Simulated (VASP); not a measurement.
# SrGaSnH (P3m1) in VASP: single point with PBE

Aim: the single point of SrGaSnH with PBE.

Everything below comes from runs of VASP 6.6.1. Logs are shortened: lines on timing, memory, paths and dates and some standing lists are left out, and cuts for length are marked.

**1. The crystal as given**

Symmetry: P3m1, No. 156, trigonal system. Conventional cell: a = 4.545 Å, b = 4.545 Å, c = 5.149 Å, α = 90.00°, β = 90.00°, γ = 120.00°. H (site symmetry 3m) has 1 Ga at 1.79 Å as nearest neighbours. Sn (site symmetry 3m) has 3 Ga at 2.77 Å as nearest neighbours. Ga (site symmetry 3m) is surrounded by 1 H at 1.79 Å. Around Sr (site symmetry 3m) lie 3 H at 2.63 Å.

The cell was built by a generator and needn't be a form met in nature.

**2. Single point, PBE**

INCAR reads:

```
ALGO = Fast ; EDIFF = 1E-7
ENCUT = 520 ; GGA = PE
ISIF = 2 ; ISMEAR = -1
LASPH = T ; LCHARG = F
LREAL = F ; LWAVE = F
NBANDS = 27 ; NELM = 60
PREC = Accurate ; SIGMA = 0.0254
```

KPOINTS reads:

```
k-points
0
Gamma
  7 7 5
```

POSCAR reads:

```
SrGaSnH
1.0
    2.2725110000      3.9360990000      0.0000000000
   -2.2725110000      3.9360990000      0.0000000000
    0.0000000000      0.0000000000      5.1489580000
H Sn Ga Sr
1 1 1 1
Direct
    0.6667000000      0.6666000000      0.9640000000
    0.3333000000      0.3334000000      0.4465000000
    0.6667000000      0.6666000000      0.6164000000
    0.0000000000      0.0000000000      0.0000000000
```

Potentials or basis: VASP PAW PBE potentials, release 64 (H, Sn_d, Ga_d, Sr_sv).

On the command line:

```
cat potpaw_PBE.64/H/POTCAR potpaw_PBE.64/Sn_d/POTCAR potpaw_PBE.64/Ga_d/POTCAR potpaw_PBE.64/Sr_sv/POTCAR > POTCAR
mpirun -np 1 vasp_std > vasp.out
```

OUTCAR:

```text
EDIFF = 1E-7
   ENCUT = 520
   GGA = PE
   ISIF = 2
   ISMEAR = -1
   LASPH = T
   LREAL = F
   NELM = 60
   PREC = Accurate

 ion  position               nearest neighbor table
   1  0.667  0.667  0.964-   3 1.79   4 2.63   4 2.63   4 2.63
   2  0.333  0.333  0.447-   3 2.77   3 2.77   3 2.77   4 3.49   4 3.49   4 3.49   4 3.87   4 3.87
                             4 3.87
   3  0.667  0.667  0.616-   1 1.79   2 2.77   2 2.77   2 2.77   4 3.28   4 3.28   4 3.28
   4  0.000  0.000  0.000-   1 2.63   1 2.63   1 2.63   3 3.28   3 3.28   3 3.28   2 3.49   2 3.49
                             2 3.49   2 3.87   2 3.87   2 3.87

  LATTYP: Found a hexagonal cell.
 ALAT       =     4.5450172258
 C/A-ratio  =     1.1328797547

  Lattice vectors:

 A1 = (   2.2725110000,  -3.9360990000,   0.0000000000)
 A2 = (   2.2725110000,   3.9360990000,   0.0000000000)
 A3 = (   0.0000000000,   0.0000000000,   5.1489580000)

Analysis of symmetry for initial positions (statically):
=====================================================================
 Subroutine PRICEL returns:
 Original cell was already a primitive cell.

 Routine SETGRP: Setting up the symmetry group for a
 hexagonal supercell.

 Subroutine GETGRP returns: Found  2 space group operations
 (whereof  2 operations were pure point group operations)
 out of a pool of 24 trial point group operations.

The static configuration has the point symmetry C_1h.

Analysis of symmetry for dynamics (positions and initial velocities):
=====================================================================
 Subroutine PRICEL returns:
 Original cell was already a primitive cell.

 Routine SETGRP: Setting up the symmetry group for a
 hexagonal supercell.

 Subroutine GETGRP returns: Found  2 space group operations
 (whereof  2 operations were pure point group operations)
 out of a pool of 24 trial point group operations.

The dynamic configuration has the point symmetry C_1h.

 Subroutine INISYM returns: Found  2 space group operations
 (whereof  2 operations are pure point group operations),
 and found     1 'primitive' translations

----------------------------------------------------------------------------------------

                                     Primitive cell

  volume of cell :      92.1131

  direct lattice vectors                    reciprocal lattice vectors
     2.272511000  3.936099000  0.000000000     0.220020937  0.127029325  0.000000000
    -2.272511000  3.936099000  0.000000000    -0.220020937  0.127029325  0.000000000
     0.000000000  0.000000000  5.148958000     0.000000000  0.000000000  0.194214053

  length of vectors
     4.545017226  4.545017226  5.148958000     0.254058384  0.254058384  0.194214053

  position of ions in fractional coordinates (direct lattice)
     0.666700000  0.666600000  0.964000000
     0.333300000  0.333400000  0.446500000
     0.666700000  0.666600000  0.616400000
     0.000000000  0.000000000  0.000000000

  ion indices of the primitive-cell ions
   primitive index   ion index
                 1           1
                 2           2
                 3           3
                 4           4

----------------------------------------------------------------------------------------

 KPOINTS: k-points

Automatic generation of k-mesh.
 Grid dimensions read from file:
 generate k-points for:    7    7    5

 Generating k-lattice:

  Cartesian coordinates                     Fractional coordinates (reciprocal lattice)
     0.031431562  0.018147046  0.000000000     0.142857143 -0.000000000  0.000000000
    -0.031431562  0.018147046  0.000000000    -0.000000000  0.142857143  0.000000000
     0.000000000  0.000000000  0.038842811     0.000000000  0.000000000  0.200000000

  Length of vectors
     0.036294055  0.036294055  0.038842811

  Shift w.r.t. Gamma in fractional coordinates (k-lattice)
     0.000000000  0.000000000  0.000000000

 Subroutine IBZKPT returns following result:
 ===========================================

 Found     72 irreducible k-points:

 Following reciprocal coordinates:
            Coordinates               Weight
  0.000000  0.000000  0.000000      1.000000
  0.142857 -0.000000  0.000000      4.000000
 -0.000000  0.142857  0.000000      2.000000
  0.285714  0.000000  0.000000      4.000000
  0.000000  0.285714  0.000000      2.000000
  0.428571  0.000000  0.000000      4.000000
[... 16 lines left out ...]
  0.285714  0.285714  0.200000      4.000000
  0.000000  0.285714  0.200000      2.000000
 [... further k-points ...]
   k-points           NKPTS =     72   k-points in BZ     NKDIM =     72   number of bands    NBANDS=     27
   number of dos      NEDOS =    301   number of ions     NIONS =      4
   total plane-waves  NPLWV =  51840
   dimension x,y,z NGX =    36 NGY =   36 NGZ =   40
   dimension x,y,z NGXF=    72 NGYF=   72 NGZF=   80
   ions per type =               1   1   1   1
   NGX,Y,Z   is equivalent  to a cutoff of  13.17, 13.17, 12.91 a.u.
   NGXF,Y,Z  is equivalent  to a cutoff of  26.34, 26.34, 25.83 a.u.
 SYSTEM =  unknown system
   PREC   = accura    normal or accurate (medium, high low for compatibility)
   ISTART =      0    job   : 0-new  1-cont  2-samecut
   ICHARG =      2    charge: 1-file 2-atom 10-const
   ISPIN  =      1    spin polarized calculation?
   LNONCOLLINEAR =      F non collinear calculations
   LSORBIT =      F    spin-orbit coupling
   LASPH  =      T    aspherical Exc in radial PAW
   ENCUT  =  520.0 eV  38.22 Ry    6.18 a.u.   8.45  8.45  9.57*2*pi/ulx,y,z
   NELM   =     60;   NELMIN=  2; NELMDL= -5     # of ELM steps
   EDIFF  = 0.1E-06   stopping-criterion for ELM
   LREAL  =      F    real-space projection
   EDIFFG = 0.1E-05   stopping-criterion for IOM
   NSW    =      0    number of steps for IOM
   IBRION =     -1    ionic relax: 0-MD 1-quasi-New 2-CG
   NFREE  =      0    steps in history (QN), initial steepest desc. (CG)
   ISIF   =      2    stress and relaxation
   ISYM   =      2    0-nonsym 1-usesym 2-fastsym
   POTIM  = 0.5000    time-step for ionic-motion
   TEBEG  =    0.0;   TEEND  =   0.0 temperature during run
   PSTRESS=    0.0 pullay stress
   NELECT =      38.0000    total number of electrons
   NUPDOWN=      -1.0000    fix difference up-down
   EMIN   =  10.00;   EMAX   =-10.00  energy-range for DOS
   EFERMI =   0.00;   METHOD = LEGACY
   ISMEAR =    -1;   SIGMA  =   0.03  broadening in eV -4-tet -1-fermi 0-gaus
   EFERMI_NEDOS =   21; number of points for ismear=-14 and -15
   IALGO  =     68    algorithm
   IMIX   =      4    mixing-type and parameters
     AMIX     =   0.40;   BMIX     =  1.00
     AMIX_MAG =   1.60;   BMIX_MAG =  1.00
  volume/ion in A,a.u.               =      23.03       155.40
  Fermi-wavevector in a.u.,A,eV,Ry     =   1.218697  2.303003 20.207662  1.485221
  Thomas-Fermi vector in A             =   2.353974
   LORBIT       =      0    0 simple, 1 ext, 2 COOP (PROOUT), +10 PAW based schemes
   GGA     = PE    functional components
   LHFCALC =     F    Hartree Fock is set to
   AEXX    =    0.0000 exact exchange contribution
   IVDW    =     0    specifies the selected vdW correction
   LEPSILON=     F    determine dielectric tensor
   LRPA    =     F    only Hartree local field effects (RPA)
 non-spin polarized calculation
 RMM-DIIS sequential band-by-band and
  energy-cutoff  :      520.00
  volume of cell :       92.11
 maximum number of plane-waves:      2509
 NGX is ok and might be reduce to    36
   NGX = 17   NGY = 17   NGZ = 19

 number of electron      37.9999991 magnetization

 Free energy of the ion-electron system (eV)
  ---------------------------------------------------
  ext. energy  EPLUGINS =         0.00000000
  ---------------------------------------------------
  free energy    TOTEN  =       -13.53549264 eV

  energy without entropy =      -13.53548686  energy(sigma->0) =      -13.53548975

 E-fermi :   4.5955     XC(G=0):  -9.3536

 val. band max:        4.3966713395   @ k =   0.0000   0.0000   0.4000
 cond. band min:       4.8053376448   @ k =   0.0000   0.4286   0.2000
 fundamental gap:      0.4086663053
 Fermi energy:         4.5954993328

 k-point     1 :       0.0000    0.0000    0.0000
  band No.  band energies     occupation
      1     -31.5240      2.00000
      2     -16.6205      2.00000
      3     -16.6204      2.00000
      4     -16.5628      2.00000
      5     -16.5628      2.00000
      6     -16.5499      2.00000
[... 19 lines left out ...]
     26       8.6149      0.00000
     27       8.6819      0.00000

 k-point     2 :       0.1429   -0.0000    0.0000
  band No.  band energies     occupation
      1     -31.5231      2.00000
      2     -16.6208      2.00000
      3     -16.6189      2.00000
      4     -16.5638      2.00000
      5     -16.5628      2.00000
      6     -16.5491      2.00000
[... 19 lines left out ...]
     26       9.0905      0.00000
     27       9.4003      0.00000

 k-point     3 :      -0.0000    0.1429    0.0000
  band No.  band energies     occupation
      1     -31.5231      2.00000
      2     -16.6208      2.00000
      3     -16.6189      2.00000
      4     -16.5638      2.00000
      5     -16.5628      2.00000
      6     -16.5491      2.00000
[... 19 lines left out ...]
     26       9.1558      0.00000
     27       9.4874      0.00000

 k-point     4 :       0.2857    0.0000    0.0000
  band No.  band energies     occupation
      1     -31.5211      2.00000
      2     -16.6217      2.00000
      3     -16.6155      2.00000
      4     -16.5658      2.00000
      5     -16.5625      2.00000
      6     -16.5472      2.00000
[... 19 lines left out ...]
     26      10.0083      0.00000
     27      10.3211      0.00000
[... 516 lines left out ...]
      4     -16.5656      2.00000
      5     -16.5631      2.00000
      6     -16.5465      2.00000
[... 19 lines left out ...]
     26       9.8652      0.00000
     27      10.8068      0.00000

 k-point    23 :       0.2857    0.2857    0.2000
  band No.  band energies     occupation
      1     -31.5210      2.00000
      2     -16.6216      2.00000
      3     -16.6155      2.00000
      4     -16.5657      2.00000
      5     -16.5630      2.00000
      6     -16.5465      2.00000
[... 19 lines left out ...]
     26       9.6600      0.00000
     27       9.9969      0.00000

 k-point    24 :       0.0000    0.2857    0.2000
  band No.  band energies     occupation
      1     -31.5210      2.00000
      2     -16.6218      2.00000
      3     -16.6154      2.00000
      4     -16.5656      2.00000
      5     -16.5631      2.00000
      6     -16.5465      2.00000
[... 19 lines left out ...]
     26       9.8672      0.00000
     27      10.9972      0.00000

 [... further k-points ...]

------------------------ aborting loop because EDIFF is reached ----------------------------------------

  FORCE on cell =-STRESS in cart. coord.  units (eV):
  Direction    XX          YY          ZZ          XY          YZ          ZX
  --------------------------------------------------------------------------------------
  -------------------------------------------------------------------------------------
  Total       -0.8210168     -0.8201944     -0.6399409      0.0007102      0.0007626     -0.0013209
  in kB      -14.2804297    -14.2661250    -11.1308691      0.0123536      0.0132648     -0.0229748
  external PRESSURE =     -13.2258079 kB  Pullay stress =       0.0000000 kB

 VOLUME and BASIS-vectors are now :
 -----------------------------------------------------------------------------
  energy-cutoff  :      520.00
  volume of cell :       92.11
      direct lattice vectors                 reciprocal lattice vectors
     2.272511000  3.936099000  0.000000000     0.220020937  0.127029325  0.000000000
    -2.272511000  3.936099000  0.000000000    -0.220020937  0.127029325  0.000000000
     0.000000000  0.000000000  5.148958000     0.000000000  0.000000000  0.194214053

 POSITION                                       TOTAL-FORCE (eV/Angst)
 -----------------------------------------------------------------------------------
      0.00023      5.24800      4.96360        -0.000303      0.000175     -0.280091
     -0.00023      2.62420      2.29901         0.002607     -0.001505      0.402837
      0.00023      5.24800      3.17382        -0.002375      0.001371     -0.149059
      0.00000      0.00000      0.00000         0.000070     -0.000041      0.026312
 -----------------------------------------------------------------------------------
    total drift:                               -0.000149      0.000108     -0.000152

  FREE ENERGIE OF THE ION-ELECTRON SYSTEM (eV)
  ---------------------------------------------------
  free  energy   TOTEN  =       -13.5354926360 eV

  energy  without entropy=      -13.5354868616  energy(sigma->0) =      -13.53548975
```

Wall time 6.8 min (1 thread of Intel Xeon Platinum 8559C (Emerald Rapids), shared host); peak memory 0.36 GiB.

Results:

```yaml
Free_energy: -13.5355 eV
Pressure: -1.3 GPa
Largest_force: 0.403 eV/Å
Band_gap_on_the_k_mesh: 0.41 eV, indirect (least direct gap 0.57 eV)
```

Forces in eV/Å, atoms in the order of the input:
```
H    0.000  0.000 -0.280
Sn   0.003 -0.002  0.403
Ga  -0.002  0.001 -0.149
Sr   0.000  0.000  0.026
```

Stress tensor (GPa, compression positive):
```
-1.43  0.00  0.00
 0.00 -1.43  0.00
 0.00  0.00 -1.11
```

Caveat: spin-orbit coupling is left out, which moves the levels of the heavy elements; an odd mesh through Γ misses points on the zone boundary, where band edges often lie. A hybrid or GW would open this gap; PBE tends to underestimate it.
